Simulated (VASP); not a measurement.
# Cu₂Te (antifluorite), LDA single-point calculation: the unnamed code's output and VASP's

```xyz
3
Lattice="0.0000 3.0596 3.0596 3.0596 0.0000 3.0596 3.0596 3.0596 0.0000" Properties=species:S:1:pos:R:3 pbc="T T T"
Te    0.0000    0.0000    0.0000
Cu    1.5298    1.5298    1.5298
Cu    4.5894    4.5894    4.5894
```

The unnamed code printed

```
SCF 1 converged in 7 iterations: F = -19938.035629 eV  dr2 = 3.91e-10
  greatest PAW one-centre occupation: 1.000 electrons in one spin orbital (limit 2), on the Cu atom at site 2 (counted from 0), in its partial waves of l = 0
NSCF: frozen V_eff on 6 k-points
SCF converged after 7 iterations
Free energy (F): -19938.035629 eV
Harris-Foulkes:  -19938.035629 eV  (|F-HF|=3.27e-11)
Internal energy: -19938.035232 eV  (E = F + TS)
E sigma→0 (E₀):  -19938.035431 eV
Entropy (-TS):   -0.000396 eV (-0.132 meV/atom)
Fermi energy:    12.447486 eV
--- Per-component energies (eV) ---
  E_band       = -1103.712363
  E_kinetic    = 784.843193
  E_local      = -10990.652625  (includes V_loc(G=0)·N_el)
  E_nonlocal   = 504.174587
  E_hartree    = 5125.908361
  E_xc         = -299.446250
  E_vxc        = -332.666130  (∫ρ·V_xc dr)
  E_paw        = -7715.435906  (= ΣΔE_a)
  E_vpaw       = -1321.229198  (= ΣTr[D̂ρ^β])
  E_aug_tail   = 0.000309  (compensation charges beyond the density's cutoff)
  E_ewald      = -7349.004882
  E_core_change = 1.577981  (= ΣΔE_core)
  E_smearing   = -0.000396  (= −TS)
  E_closure    = 0.000000  (closes the sum)
  Σ components = -19938.035629   (vs F -19938.035629, Δ=0.00e0)
--- Forces (eV/Å), atoms counted from 1 ---
  atom   1  Te    -0.00000000     0.00000000    -0.00000000
  atom   2  Cu    -0.00000000    -0.00000000    -0.00000000
  atom   3  Cu    -0.00000000    -0.00000000     0.00000000
  max |Σ_I F_I| component: 4.16e-17 eV/Å
--- Stress (GPa, compression-positive) ---
       -5.384469       0.000000      -0.000000
        0.000000      -5.384469       0.000000
        0.000000       0.000000      -5.384469
  P = ⅓ Tr σ = -5.3845 GPa (-53.845 kbar)
--- Band table (eV; the first three rows and the last of 29) ---
  k-point 0: bands = ["-99.4989", "-99.4980", "-57.3445", "-57.3445", "-57.3445", "-57.3392", "-57.3392", "-57.3392", "-25.2075", "-25.2075", "-25.2075", "-25.1907", "-25.1907", "-1.2283", "7.4967", "7.4967", "7.4967", "8.7207", "8.7207", "9.6480", "9.6480", "9.6480", "9.9709", "9.9709", "12.2495", "12.5990", "12.5990", "12.5990", "14.7827", "14.7827", "14.7827"]
  k-point 1: bands = ["-99.4988", "-99.4981", "-57.3443", "-57.3443", "-57.3443", "-57.3394", "-57.3394", "-57.3394", "-25.2075", "-25.2073", "-25.2073", "-25.1906", "-25.1906", "-1.1151", "7.2343", "7.5215", "7.5215", "8.7552", "8.7552", "9.5934", "9.6159", "9.6159", "9.9015", "9.9015", "11.2464", "12.3579", "12.3579", "12.9958", "14.9319", "15.1814", "15.1814"]
  k-point 2: bands = ["-99.4987", "-99.4981", "-57.3437", "-57.3437", "-57.3437", "-57.3400", "-57.3400", "-57.3400", "-25.2075", "-25.2070", "-25.2070", "-25.1905", "-25.1905", "-0.8131", "6.5412", "7.5832", "7.5832", "8.8599", "8.8599", "9.4556", "9.5209", "9.5209", "9.7235", "9.7235", "10.2384", "11.9975", "11.9975", "12.7257", "15.7476", "15.7476", "16.3296"]
  k-point 28: bands = ["-99.4985", "-99.4985", "-57.3453", "-57.3452", "-57.3419", "-57.3419", "-57.3386", "-57.3385", "-25.2072", "-25.2072", "-25.2056", "-25.1907", "-25.1900", "0.0646", "6.2038", "6.2038", "7.6868", "8.9271", "8.9898", "8.9898", "9.3605", "9.3605", "9.4953", "9.5514", "9.6178", "10.1703", "10.1703", "15.8100", "15.8100", "16.3529", "16.4653"]
```

The two codes use different PAW datasets and cutoffs. VASP's cell holds 28 valence electrons and the unnamed code's 54. LDA means the Perdew–Zunger form with relativistic exchange in VASP and the Perdew–Wang form in the unnamed code. The unnamed code's stress includes a Pulay correction; VASP's doesn't.

**Question.** What does VASP give for the same cell and level of theory?

**Answer.** gap between bands v and c -0.10 eV (bands overlap: a metal); least direct gap 0.00 eV; pressure -5.1 GPa.

From OUTCAR

```
k-points           NKPTS =     29   k-points in BZ     NKDIM =     29   number of bands    NBANDS=     21

   NELECT =      28.0000    total number of electrons

   dimension x,y,z NGX =    32 NGY =   32 NGZ =   32
   dimension x,y,z NGXF=    64 NGYF=   64 NGZF=   64

  energy-cutoff  :      520.00
  volume of cell :       57.28
      direct lattice vectors                 reciprocal lattice vectors
     0.000000000  3.059573070  3.059573070    -0.163421493  0.163421493  0.163421493
     3.059573070  0.000000000  3.059573070     0.163421493 -0.163421493  0.163421493
     3.059573070  3.059573070  0.000000000     0.163421493  0.163421493 -0.163421493

 k-points in reciprocal lattice and weights: KPOINTS created by Atomic Simulation Env
   0.00000000  0.00000000  0.00000000       0.002
   0.12500000  0.00000000  0.00000000       0.016
   0.25000000  0.00000000  0.00000000       0.016
   0.37500000  0.00000000  0.00000000       0.016
   0.50000000  0.00000000  0.00000000       0.008
   0.12500000  0.12500000  0.00000000       0.012
   0.25000000  0.12500000  0.00000000       0.047
   0.37500000  0.12500000  0.00000000       0.047
   ...

 E-fermi :   7.2192

 k-point     1 :       0.0000    0.0000    0.0000
  band No.  band energies     occupation
      1      -6.4367      2.00000
      2       2.2263      2.00000
      3       2.2263      2.00000
      4       2.2263      2.00000
      5       3.4315      2.00000
      6       3.4315      2.00000
      7       4.3505      2.00000
      8       4.3505      2.00000
      9       4.3505      2.00000
     10       4.6715      2.00000
     11       4.6715      2.00000
     12       7.0525      1.99952
     13       7.3270      0.00906
     14       7.3270      0.00906
     15       7.3270      0.00906
     16       9.5093      0.00000
     17       9.5093      0.00000
     18       9.5093      0.00000
     19      11.4542      0.00000
     20      14.9023      0.00000
     21      14.9023      0.00000

 k-point     2 :       0.1250    0.0000    0.0000
  band No.  band energies     occupation
      1      -6.3231      2.00000
      2       1.9709      2.00000
      3       2.2514      2.00000
      4       2.2514      2.00000
      5       3.4658      2.00000
      6       3.4658      2.00000
      7       4.2965      2.00000
      8       4.3188      2.00000
      9       4.3188      2.00000
     10       4.6030      2.00000
     11       4.6030      2.00000
     12       5.9858      2.00000
     13       7.0851      1.99755
     14       7.0851      1.99755
     15       7.7749      0.00000
     16       9.6834      0.00000
     17       9.9052      0.00000
     18       9.9052      0.00000
     19      12.5425      0.00000
     20      14.1138      0.00000
     21      14.1138      0.00000

 k-point     3 :       0.2500    0.0000    0.0000
  band No.  band energies     occupation
      1      -6.0193      2.00000
      2       1.2894      2.00000
      3       2.3141      2.00000
      4       2.3141      2.00000
      5       3.5698      2.00000
      6       3.5698      2.00000
      7       4.1603      2.00000
      8       4.2249      2.00000
      9       4.2249      2.00000
     10       4.4267      2.00000
     11       4.4267      2.00000
     12       4.9554      2.00000
     13       6.7221      2.00000
     14       6.7221      2.00000
     15       7.5052      0.00000
     16      10.4647      0.00000
     17      10.4647      0.00000
     18      11.0962      0.00000
     19      12.9463      0.00000
     20      13.8801      0.00000
     21      13.8801      0.00000

 k-point     4 :       0.3750    0.0000    0.0000
  band No.  band energies     occupation
      1      -5.6584      2.00000
      2       0.5171      2.00000
      3       2.3808      2.00000
      4       2.3808      2.00000
      5       3.7357      2.00000
      6       3.7357      2.00000
      7       4.0245      2.00000
      8       4.0995      2.00000
      9       4.0995      2.00000
     10       4.2130      2.00000
     11       4.2130      2.00000
     12       4.3625      2.00000
     13       6.4968      2.00000
     14       6.4968      2.00000
     15       7.2901      0.05600
     16      10.5607      0.00000
     17      10.5607      0.00000
     18      12.5898      0.00000
     19      13.0485      0.00000
     20      14.8618      0.00000
     21      14.8618      0.00000

 ...

  Total       -1.8329769     -1.8329769     -1.8329769     -0.0000000      0.0000000      0.0000000
  in kB      -51.2690299    -51.2690299    -51.2690299     -0.0000000      0.0000000      0.0000000
  external PRESSURE =     -51.2690299 kB  Pullay stress =       0.0000000 kB

 POSITION                                       TOTAL-FORCE (eV/Angst)
 -----------------------------------------------------------------------------------
      0.00000      0.00000      0.00000         0.000000      0.000000      0.000000
      1.52979      1.52979      1.52979        -0.000000     -0.000000     -0.000000
      4.58936      4.58936      4.58936         0.000000      0.000000      0.000000
 -----------------------------------------------------------------------------------
    total drift:                               -0.000000     -0.000000      0.000000

  FREE ENERGIE OF THE ION-ELECTRON SYSTEM (eV)
  ---------------------------------------------------
  free  energy   TOTEN  =       -12.6997325212 eV

  energy  without entropy=      -12.6994178766  energy(sigma->0) =      -12.69957520
```

Time and hardware: the LDA single point behind this (3 atoms in its input) took 37 s of wall time on one MPI rank of Intel Xeon Platinum 8488C. Launch command: `mpirun -np 1 vasp_std`. The host was shared, so the time is rough.
